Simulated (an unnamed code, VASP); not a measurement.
**WSeS (2H WSSe monolayer) in two plane-wave programs**

One calculation is typed for both programs; each brings its own data sets. How far apart do they land? Of the first pair: The structure shown is the start of the unnamed-code relaxation below; VASP solves that cell, so the two are compared at the walk's first step.

Program: the unnamed code. Level of theory: plane waves, with VASP 6.6.1 beside it; PBE. Results are calculated unless marked as measured.

## 1. The structure

The cell holds 3 atoms: 1 W, 1 S and 1 Se. Cell: a = 3.253 Å, b = 3.253 Å, c = 16.550 Å, α = 90.0°, β = 90.0°, γ = 120.0°. As first built, before any earlier steps moved the atoms or strained the cell (in the runner's words): own sheet built from covalent radii; start for a relaxation. Vacuum lies along c.

## 2. The unnamed code: relaxation, PBE

The unnamed code runs on its default PAW (the set named soft_2) files.

The two programs are compared at the cell with which this relaxation starts, whose forces are those of its first step.

Contents of input.yaml:

```yaml
crystal:
  lattice:
    - [3.2528953485, 0.0, 0.0]
    - [-1.6264476743, 2.8170900077, 0.0]
    - [0.0, 0.0, 16.55]
  atoms:
    - { symbol: W, position: [0.0, 0.0, 0.5035618802] }
    - { symbol: S, position: [0.3333333333, 0.6666666667, 0.5964170255] }
    - { symbol: Se, position: [0.3333333333, 0.6666666667, 0.4000210943] }
kpoints:
  mp_grid: { grid: [8, 8, 1] }
scf:
  occupations: { method: fermi_dirac, width: 0.05 }
  max_iter: 100
hamiltonian:
  xc: pbe
relax:
  adjacent_minimum: "off"
  f_tol: 0.01
  max_steps: 60
  cell: { fix: [c, alpha, beta] }
```

Command:

```bash
> dft run input.yaml --threads 4 --pin off --max-ram 10240MiB --backend cpu --events-out ev --progress --plain --runs-dir out
```

Numbers of over 12 decimals in the logs are rounded to 6 here.

What it wrote:

```text
Engine: dft, aarch64-unknown-linux-gnu
Pseudopotentials: kind: paw
Pseudopotential: W, paw, valence charge 14, recommended cutoff 420 eV (normal), W.paw
Pseudopotential: S, paw, valence charge 6, recommended cutoff 420 eV (normal), S.paw
Pseudopotential: Se, paw, valence charge 16, recommended cutoff 420 eV (normal), Se.paw
Functional definition: PBE
  parameter kappa = 0.804
  parameter beta = 0.066725
  exchange = pbe_x(kappa = kappa, mu = beta*pi^2/3)
  correlation = pbe_c(beta = beta)
Crystal: 3 atoms, lattice volume = 151.659 Å³
Basis set: ecut = 420 eV, 3019 PW (Γ), exchange–correlation on 48×48×240 points (8 copies of the dense FFT grid, shifted against one another)
Bands: 22, of which v1, the nominal top of the filled ones, is band 18 counted from 1 (17 counted from 0)
Symmetry: 6 space group operations
Space group: P3m1 (ITA 156), of the structure as read, at distance tolerance 5.3e-5 Å
k-points: 10 of 64 (time reversal used)
Non-local potential: W, projectors of the file, l = 0: 3, l = 1: 2, l = 2: 2, l = 3: 1
Non-local potential: S, projectors of the file, l = 0: 2, l = 1: 2, l = 2: 2
Non-local potential: Se, projectors of the file, l = 0: 2, l = 1: 2, l = 2: 3, l = 3: 1
PAW form: soft (Blöchl's): semilocal exchange-correlation on the pseudo side does not see the compensation charge
PAW one-centre angular grid: W, 590 points (default); XC on 64 Gauss nodes
PAW one-centre angular grid: S, 110 points (default); XC on 64 Gauss nodes
PAW one-centre angular grid: Se, 590 points (default); XC on 64 Gauss nodes
Initial density: superposition of atomic densities (neutral atoms: chi_scale 0, normalization atom), corrected by the library's trained network
Initial wavefunctions: pseudopotential atomic-orbital guess
Functional: x = pbe(κ = 0.804, μ = 0.219515), c = pbe(β = 0.066725)
SCF iter   1: F=—  HF=-16758.010508 eV  |F-HF|=—  |Δ(HF+E_count)|=         —  Δρ=3.11e-3  dr2=1.18e-2  ethr=1.77e-3  ⟨swp⟩=8.4  Hψ=1210  notcnv=0
preconditioner: auto → none  [insulator: Δε(μ)=1.960 eV  Ē_g=8.414 eV  σ=0.050 eV  W_gap=1.00  n_scr=10 (ndim 8)  ℏωp=12.8 eV  f_vac=0.602  D(μ)=0.00/eV (n_scr^D=0)  ε∞_Penn≈3.3]
SCF iter   2: F=—  HF=-16758.022286 eV  |F-HF|=—  |Δ(HF+E_count)|=   1.18e-2  Δρ=2.52e-3  dr2=4.17e-2  ethr=3.29e-5  ⟨swp⟩=2.8  Hψ=498  notcnv=0
SCF iter   3: F=—  HF=-16758.018603 eV  |F-HF|=—  |Δ(HF+E_count)|=   3.68e-3  Δρ=1.40e-3  dr2=8.43e-3  ethr=3.29e-5  ⟨swp⟩=2.6  Hψ=347  notcnv=0
SCF iter   4: F=—  HF=-16758.019772 eV  |F-HF|=—  |Δ(HF+E_count)|=   1.17e-3  Δρ=1.11e-3  dr2=5.92e-3  ethr=2.34e-5  ⟨swp⟩=2.0  Hψ=299  notcnv=0
SCF iter   5: F=—  HF=-16758.019363 eV  |F-HF|=—  |Δ(HF+E_count)|=   4.09e-4  Δρ=3.54e-4  dr2=1.85e-4  ethr=1.65e-5  ⟨swp⟩=2.0  Hψ=241  notcnv=0
SCF iter   6: F=—  HF=-16758.019458 eV  |F-HF|=—  |Δ(HF+E_count)|=   9.44e-5  Δρ=9.85e-5  dr2=5.02e-6  ethr=5.13e-7  ⟨swp⟩=2.0  Hψ=292  notcnv=0
SCF iter   7: F=—  HF=-16758.019371 eV  |F-HF|=—  |Δ(HF+E_count)|=   8.67e-5  Δρ=1.87e-5  dr2=5.79e-7  ethr=1.39e-8  ⟨swp⟩=2.5  Hψ=407  notcnv=0
SCF iter   8: F=-16758.019371 eV  HF=-16758.019371 eV  |F-HF|=4.50e-8  |Δ(HF+E_count)|=   1.76e-7  Δρ=3.66e-6  dr2=3.43e-8  ethr=2.78e-10  ⟨swp⟩=4.7  Hψ=997  notcnv=0
SCF 1 converged in 8 iterations: F = -16758.019371 eV  dr2 = 3.43e-8
  greatest PAW one-centre occupation: 1.000 electrons in one spin orbital (limit 2), on the Se atom at site 2 (counted from 0), in its partial waves of l = 2
relax step   1: F+E_penalty+E_count = -16758.01937135 eV  Δ(F+E_penalty+E_count) = +0.000e0 eV  max|allowed force component| = 1.246e-2 eV/Å  Δτ_max = 0.0000 Å  P = -0.022 GPa  Ω = 151.659 Å³  fix = [c, alpha, beta]  reactions: c -0.030 GPa  (8 SCF iters, dr2 threshold 1.00e-7 eV, accepted)
[...]
relax step   2: F+E_penalty+E_count = -16758.01937315 eV  Δ(F+E_penalty+E_count) = -1.805e-6 eV  max|allowed force component| = 1.366e-2 eV/Å  Δτ_max = 0.0010 Å  P = +0.017 GPa  Ω = 151.630 Å³  energy of the carried Pulay correction = +1.956e-6 eV  fix = [c, alpha, beta]  (7 SCF iters, dr2 threshold 9.71e-9 eV, rejected (line search))
[...]
relax step   3: F+E_penalty+E_count = -16758.01937945 eV  Δ(F+E_penalty+E_count) = -8.102e-6 eV  max|allowed force component| = 9.319e-4 eV/Å  Δτ_max = 0.0004 Å  P = +0.000 GPa  Ω = 151.622 Å³  energy of the carried Pulay correction = +2.473e-6 eV  fix = [c, alpha, beta]  reactions: c -0.004 GPa  (8 SCF iters, accepted)
[...]
relax step   4: F+E_penalty+E_count = -16758.01937945 eV  Δ(F+E_penalty+E_count) = +0.000e0 eV  max|allowed force component| = 9.318e-4 eV/Å  Δτ_max = 0.0000 Å  P = +0.000 GPa  Ω = 151.622 Å³  fix = [c, alpha, beta]  reactions: c -0.004 GPa  stress off target by 2.32e-3 GPa on what of the cell is left free  SCF on the basis re-selected at this cell (its energy is not comparable with the rows above)  (6 SCF iters)
basis re-selected at this cell: Δ(F+E_penalty+E_count) = +0.000e0 eV, ΔP = -0.000 GPa vs the last step (what re-selecting the basis moved, of the pressure what is left beyond the Pulay correction that the steps carried, after the strain that the cell walked since its last selection, with what the two solves' SCF thresholds leave and, on support functions, any second-order correction that the steps lacked; it is no measure of the basis error at this ecutwfc). This SCF's stress stands 2.32e-3 GPa from its target on what of the cell is left free (relax.cell.stress_tol is 5.00e-2 GPa) and its largest allowed force component is 9.32e-4 eV/Å (relax.f_tol is 1.00e-2 eV/Å): [rest of the remark cut]
SCF converged after 6 iterations
Free energy (F): -16758.019379 eV
Harris-Foulkes:  -16758.019379 eV  (|F-HF|=7.28e-12)
Internal energy: -16758.019379 eV  (E = F + TS)
E sigma→0 (E₀):  -16758.019379 eV
Fermi energy:    1.975865 eV
--- Per-component energies (eV) ---
  E_band       = -907.643534
  E_kinetic    = 676.316592
  E_local      = -21923.943470  (includes V_loc(G=0)·N_el)
  E_nonlocal   = -566.417193
  E_hartree    = 10621.382838
  E_xc         = -468.647852
  E_vxc        = -424.949753  (∫ρ·V_xc dr)
  E_paw        = -11074.242882  (= ΣΔE_a)
  E_vpaw       = 88.585200  (= ΣTr[D̂ρ^β])
  E_aug_tail   = -0.000665  (compensation charges beyond the density's cutoff)
  E_ewald      = 5977.533251
  E_smearing   = -0.000000  (= −TS)
  E_closure    = 0.000000  (closes the sum)
  Σ components = -16758.019379   (vs F -16758.019379, Δ=0.00e0)
--- Forces (eV/Å), atoms counted from 1 ---
  atom   1  W     -0.00000000     0.00000000     0.00064397
  atom   2  S      0.00000000    -0.00000000    -0.00093185
  atom   3  Se     0.00000000    -0.00000000     0.00028772
  max |Σ_I F_I| component: 1.67e-7 eV/Å
--- Stress (GPa, compression-positive) ---
        0.002324       0.000000      -0.000000
        0.000000       0.002324      -0.000000
       -0.000000      -0.000000      -0.003992
  P = ⅓ Tr σ = 0.0002 GPa (0.002 kbar)
--- Relaxed structure (3 steps of the walk, 2 accepted, 1 SCFs on fresh bases) ---
  F+E_penalty+E_count = -16758.01937945 eV   max|allowed force component| = 9.318e-4 eV/Å   (the final SCF, on the basis selected at the relaxed cell)
  cell:  # Å, volume = 151.6216 Å³
    - [3.252492, 2.8863980282069346e-11, 0]
    - [-1.626246, 2.816741, 0]
    - [0, 0, 16.55]
  atoms:
    - { symbol: W, position: [0, -3.700743415524894e-17, 0.503548] }
    - { symbol: S, position: [0.333333, 0.666667, 0.596408] }
    - { symbol: Se, position: [0.333333, 0.666667, 0.400044] }
```

Elapsed: 2.9 s, on 4 threads of Arm Neoverse V2, shared host; peak memory 0.42 GiB.

The column dr2 measures how far the density is from self-consistency, as an energy; F and HF (Harris–Foulkes) agree once it is small.

## 3. VASP: single point, PBE, start cell, pair 1

The same cell, functional, mesh and smearing now go to VASP, with its own data sets.

Lines of VASP's logs that name or quote its potential files are left out.

Contents of INCAR:

```
SYSTEM = WSeS
PREC = Accurate
ENCUT = 520
EDIFF = 1E-06
NELM = 120
ISMEAR = -1
SIGMA = 0.05
LREAL = .FALSE.
ALGO = Normal
GGA = PE
NBANDS = 15
LASPH = .TRUE.
LORBIT = 11
LWAVE = .FALSE.
LCHARG = .FALSE.
ISIF = 2
GGA_COMPAT = .FALSE.
EFERMI = MIDGAP
```

Contents of POSCAR:

```
WSeS
1.0
    3.2528950000      0.0000000000      0.0000000000
   -1.6264480000      2.8170900000      0.0000000000
    0.0000000000      0.0000000000     16.5500000000
W S Se
1 1 1
Direct
    0.0000000000      0.0000000000      0.5035618731
    0.3333333333      0.6666666667      0.5964170393
    0.3333333333      0.6666666667      0.4000210876
```

Contents of KPOINTS:

```
Automatic mesh
0
Gamma
8 8 1
0 0 0
```

The projector-augmented-wave data sets are W, S and Se (PBE family, release 64).

Command:

```bash
> mpirun -np 1 vasp_std
```

What it wrote:

```text
[banner, memory and clock lines left out]
running    1 mpi-ranks, on    1 nodes
 distrk:  each k-point on    1 cores,    1 groups
 distr:  one band on    1 cores,    1 groups

 POSCAR found type information on POSCAR W S Se
 POSCAR found :  3 types and       3 ions
 LDA part: xc-table for (Slater+PW92), standard interpolation
 POSCAR, INCAR and KPOINTS ok, starting setup
 FFT: planning ... GRIDC
 FFT: planning ... GRID_SOFT
 FFT: planning ... GRID
 WAVECAR not read
 entering main loop
       N       E                     dE             d eps       ncg     rms          rms(c)
DAV:   1     0.118843952555E+03    0.11884E+03   -0.66364E+03   300   0.929E+02
DAV:   2    -0.111279922009E+02   -0.12997E+03   -0.12037E+03   463   0.186E+02
DAV:   3    -0.237233680497E+02   -0.12595E+02   -0.12458E+02   433   0.642E+01
DAV:   4    -0.239626749186E+02   -0.23931E+00   -0.23846E+00   398   0.106E+01
DAV:   5    -0.239684316418E+02   -0.57567E-02   -0.57558E-02   419   0.157E+00    0.240E+01
DAV:   6    -0.228961587972E+02    0.10723E+01   -0.30573E+00   464   0.130E+01    0.993E+00
DAV:   7    -0.227632457372E+02    0.13291E+00   -0.12645E+00   377   0.861E+00    0.569E+00
DAV:   8    -0.226731591194E+02    0.90087E-01   -0.17576E-01   398   0.366E+00    0.800E-01
DAV:   9    -0.226721916866E+02    0.96743E-03   -0.29501E-02   426   0.115E+00    0.372E-01
DAV:  10    -0.226704627904E+02    0.17289E-02   -0.55002E-03   405   0.535E-01    0.193E-01
DAV:  11    -0.226703369832E+02    0.12581E-03   -0.62117E-04   398   0.199E-01    0.744E-02
DAV:  12    -0.226700903495E+02    0.24663E-03   -0.19714E-04   405   0.869E-02    0.465E-02
DAV:  13    -0.226699917891E+02    0.98560E-04   -0.92088E-05   405   0.502E-02    0.207E-02
DAV:  14    -0.226700166320E+02   -0.24843E-04   -0.20458E-05   370   0.254E-02    0.108E-02
DAV:  15    -0.226700596164E+02   -0.42984E-04   -0.20172E-05   370   0.200E-02    0.112E-02
DAV:  16    -0.226701217909E+02   -0.62174E-04   -0.95358E-06   391   0.133E-02    0.554E-03
DAV:  17    -0.226701762441E+02   -0.54453E-04   -0.30282E-06   361   0.984E-03    0.422E-03
DAV:  18    -0.226701865969E+02   -0.10353E-04   -0.69961E-07   371   0.518E-03    0.309E-03
DAV:  19    -0.226702022906E+02   -0.15694E-04   -0.80354E-07   322   0.306E-03    0.111E-03
DAV:  20    -0.226702167693E+02   -0.14479E-04   -0.74534E-07   308   0.267E-03    0.723E-04
DAV:  21    -0.226702179642E+02   -0.11949E-05   -0.45303E-08   311   0.925E-04    0.588E-04
DAV:  22    -0.226702190922E+02   -0.11280E-05   -0.74498E-08   283   0.700E-04    0.175E-04
DAV:  23    -0.226702192523E+02   -0.16003E-06   -0.11168E-08   339   0.330E-04
   1 F= -.22670219E+02 E0= -.22670219E+02  d E =-.107517E-08
```

From OUTCAR (step 3):

```text
ion  position               nearest neighbor table
   1  0.000  0.000  0.504-   2 2.43   2 2.43   2 2.43   3 2.54   3 2.54   3 2.54
   2  0.333  0.667  0.596-   1 2.43   1 2.43   1 2.43
   3  0.333  0.667  0.400-   1 2.54   1 2.54   1 2.54

  LATTYP: Found a hexagonal cell.
 ALAT       =     3.2528950000
 C/A-ratio  =     5.0877756583

 Subroutine GETGRP returns: Found  6 space group operations
 (whereof  6 operations were pure point group operations)

The static configuration has the point symmetry C_3v.

 Found     10 irreducible k-points:

   k-points           NKPTS =     10   k-points in BZ     NKDIM =     10   number of bands    NBANDS=     15

   dimension x,y,z NGX =    24 NGY =   24 NGZ =  126
   dimension x,y,z NGXF=    48 NGYF=   48 NGZF=  252

   ENCUT  =  520.0 eV  38.22 Ry    6.18 a.u.   6.05  6.05 30.77*2*pi/ulx,y,z

   NELECT =      18.0000    total number of electrons

 k-points in reciprocal lattice and weights: Automatic mesh
   0.00000000  0.00000000  0.00000000       0.016
   0.12500000 -0.00000000  0.00000000       0.094
   0.25000000 -0.00000000  0.00000000       0.094
   0.37500000 -0.00000000  0.00000000       0.094
   0.50000000 -0.00000000  0.00000000       0.047
   0.12500000  0.12500000  0.00000000       0.094
   0.25000000  0.12500000  0.00000000       0.188
   0.37500000  0.12500000  0.00000000       0.188
   0.25000000  0.25000000  0.00000000       0.094
   0.37500000  0.25000000  0.00000000       0.094

 average (electrostatic) potential at core
       1 -47.1271       2 -92.8054       3 -59.6009

 E-fermi :  -0.5064

 k-point     1 :       0.0000    0.0000    0.0000
  band No.  band energies     occupation
    ...
      5      -4.0530      2.00000
      6      -3.5628      2.00000
      7      -2.6430      2.00000
      8      -2.6430      2.00000
      9      -1.4510      2.00000
     10       1.5236      0.00000
     11       1.5236      0.00000
     12       1.7686      0.00000
     13       1.7686      0.00000
     14       3.1132      0.00000
    ...

 k-point     2 :       0.1250   -0.0000    0.0000
  band No.  band energies     occupation
    ...
      5      -3.9633      2.00000
      6      -3.8934      2.00000
      7      -2.9328      2.00000
      8      -2.6846      2.00000
      9      -1.5803      2.00000
     10       1.0498      0.00000
     11       1.3455      0.00000
     12       1.4763      0.00000
     13       1.9586      0.00000
     14       3.6128      0.00000
    ...

 k-point     3 :       0.2500   -0.0000    0.0000
  band No.  band energies     occupation
    ...
      5      -4.9877      2.00000
      6      -3.9567      2.00000
      7      -3.0665      2.00000
      8      -2.9804      2.00000
      9      -2.1754      2.00000
     10       0.6794      0.00000
     11       1.1022      0.00000
     12       1.6698      0.00000
     13       2.6206      0.00000
     14       4.4264      0.00000
    ...

  Total       -0.2318693     -0.2318694     -0.2286424      0.0000000     -0.0000000     -0.0000000
  in kB       -2.4495434     -2.4495440     -2.4154526      0.0000004     -0.0000000     -0.0000000
  external PRESSURE =      -2.4381800 kB  Pullay stress =       0.0000000 kB

  energy-cutoff  :      520.00
  volume of cell :      151.66
      direct lattice vectors                 reciprocal lattice vectors
     3.252895000  0.000000000  0.000000000     0.307418469  0.177488172  0.000000000
    -1.626448000  2.817090000  0.000000000     0.000000000  0.354976234  0.000000000
     0.000000000  0.000000000 16.550000000     0.000000000  0.000000000  0.060422961

 POSITION                                       TOTAL-FORCE (eV/Angst)
 -----------------------------------------------------------------------------------
      0.00000      0.00000      8.33395        -0.000000     -0.000000      0.009324
     -0.00000      1.87806      9.87070         0.000000     -0.000000     -0.069178
     -0.00000      1.87806      6.62035         0.000000      0.000000      0.059854
 -----------------------------------------------------------------------------------
    total drift:                               -0.000001     -0.000001      0.000124

  FREE ENERGIE OF THE ION-ELECTRON SYSTEM (eV)
  ---------------------------------------------------
  free  energy   TOTEN  =       -22.6702192523 eV

  energy  without entropy=      -22.6702192512  energy(sigma->0) =      -22.67021925

 total charge
# of ion       s       p       d       tot
------------------------------------------
    1        0.543   0.648   4.173   5.363
    2        1.356   2.351   0.000   3.706
    3        1.477   2.348   0.067   3.892
--------------------------------------------------
tot          3.375   5.347   4.240  12.961

[... 3 further parts left out ...]
```

## 4. Differences

Known differences besides the potentials themselves: the data sets hold 36 valence electrons in the unnamed code (on its default PAW (the set named soft_2) files) and 18 in VASP; the cutoff is 420 eV in the unnamed code and 520 eV in VASP. Total energies have different zeros and are not compared.

Forces (eV/Å; atoms numbered as in POSCAR):

| atom | unnamed code x, y, z | VASP x, y, z |
| --- | --- | --- |
| W1 | 0.000, 0.000, -0.009 | 0.000, 0.000, 0.009 |
| S2 | 0.000, 0.000, -0.003 | 0.000, 0.000, -0.069 |
| Se3 | 0.000, 0.000, 0.012 | 0.000, 0.000, 0.060 |

The forces differ by 28 meV/Å r.m.s., where the r.m.s. force is 0.005 eV/Å in the unnamed code and 0.031 eV/Å in VASP: the atoms lie near their places of rest in the unnamed code, so a percentage would say little (all taken over all components). Where the cell holds vacuum, a pressure given here is an average over it and none of the material.

## 5. Other set-ups

Further runs change the set-up of one program: the unnamed code's method, potentials or start, or VASP's data sets, cutoff or form of LDA. The table gives that difference for each run.

| run | r.m.s. force difference (meV/Å) |
| --- | --- |
| as above | 28 |
| VASP with the data sets W, S and Se_sv_GW and a cutoff of 620 eV | 36 |

## 6. The unnamed code: relaxation, PBE

This run makes the geometry at which the two programs are then compared.

The structure compared here is the end of the unnamed-code relaxation.

This is the run of step 2 again, met here at its other cell.

## 7. VASP: single point, PBE, cell relaxed in part, pair 2

The same cell, functional, mesh and smearing now go to VASP, with its own data sets.

INCAR, as its differences from that of step 3:

```diff
@@ -2,3 +2,3 @@
 PREC = Accurate
-ENCUT = 520
+ENCUT = 600
 EDIFF = 1E-06
```

Contents of POSCAR:

```
WSeS
1.0
    3.2524923943      0.0000000000      0.0000000000
   -1.6262461972      2.8167410390      0.0000000000
    0.0000000000      0.0000000000     16.5500000000
W S Se
1 1 1
Direct
    0.0000000000      0.0000000000      0.5035476933
    0.3333333333      0.6666666667      0.5964084094
    0.3333333333      0.6666666667      0.4000438972
```

KPOINTS is that of step 3.

Command:

```bash
> mpirun -np 1 vasp_std
```

What it wrote:

```text
[... set-up lines as in an earlier step ...]
 entering main loop
       N       E                     dE             d eps       ncg     rms          rms(c)
DAV:   1     0.126933022005E+03    0.12693E+03   -0.70108E+03   300   0.103E+03
DAV:   2    -0.106786138686E+02   -0.13761E+03   -0.12851E+03   462   0.192E+02
DAV:   3    -0.237289086419E+02   -0.13050E+02   -0.12946E+02   420   0.657E+01
DAV:   4    -0.239623858506E+02   -0.23348E+00   -0.23277E+00   377   0.104E+01
[...]
DAV:  21    -0.226714364769E+02   -0.12027E-05   -0.46641E-08   339   0.953E-04    0.572E-04
DAV:  22    -0.226714376970E+02   -0.12201E-05   -0.83747E-08   276   0.752E-04    0.186E-04
DAV:  23    -0.226714378215E+02   -0.12450E-06   -0.10122E-08   339   0.318E-04
   1 F= -.22671438E+02 E0= -.22671438E+02  d E =-.105789E-08
```

Hardware: 1 MPI rank of Intel Xeon Platinum 8375C at 2.90GHz (Ice Lake), shared host.

From OUTCAR (step 7):

```text
  Total       -0.2003567     -0.2003567     -0.1933206      0.0000000      0.0000000     -0.0000000
  in kB       -2.1171574     -2.1171574     -2.0428075      0.0000000      0.0000000     -0.0000000
  external PRESSURE =      -2.0923741 kB  Pullay stress =       0.0000000 kB

 POSITION                                       TOTAL-FORCE (eV/Angst)
 -----------------------------------------------------------------------------------
      0.00000      0.00000      8.33371        -0.000000      0.000000      0.020174
     -0.00000      1.87783      9.87056        -0.000000      0.000000     -0.067583
     -0.00000      1.87783      6.62073         0.000000     -0.000000      0.047409
 -----------------------------------------------------------------------------------
    total drift:                                0.000000     -0.000000      0.000070

  FREE ENERGIE OF THE ION-ELECTRON SYSTEM (eV)
  ---------------------------------------------------
  free  energy   TOTEN  =       -22.6714378215 eV

  energy  without entropy=      -22.6714378205  energy(sigma->0) =      -22.67143782

[... 1 part as in an earlier step ...]

[... 2 further parts left out ...]
[key lines of the parts left out:]
E-fermi :  -0.5056
```

(Continued in part 2 of 2.)

[Lines on the potential files, build, host, timing and source positions are cut from VASP's logs without a mark.]

[Logs are printed without paths, hosts, clocks, repeated set-up lines and the standing remarks that a program may print on its own settings, such as how far it seeks lower states.]

[Hosts, paths, dates, database ids (printed as entryN), source tags and the programs' standing remarks are cut or masked in the printed files.]

[VASP runs that did not converge can be left out without a line of their own.]
